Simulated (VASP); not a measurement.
Data:

```
CELL_PARAMETERS angstrom
      3.96873     0.00000     0.00000
      0.00000     3.98734     0.00000
      0.00000     0.00000     5.04224
ATOMIC_POSITIONS crystal
  Pb 0.50000 0.00000 0.76500
  Pb 0.00000 0.50000 0.23500
  O  0.50000 0.50000 0.00000
  O  0.01020 0.00000 0.00000
```

Level of theory: PBE GGA, VASP's PBE PAW potentials (set 64) (plane waves; VASP). Run with 520 eV cut-off, 5×5×4 Γ-centred mesh, Gaussian smearing of 0.050 eV, potentials Pb_d O.

Q: What does the run give for the energy per atom (σ→0), pressure, largest force?

A: 
```yaml
energy per atom (σ→0): -5.354 eV/atom
pressure: 4.51 GPa
largest_force: 0.01753 Ry/bohr
```

The absolute energy has meaning only against runs of the same code, potentials and settings.

The compound is PbO in the litharge structure. The cell was not relaxed at this level.
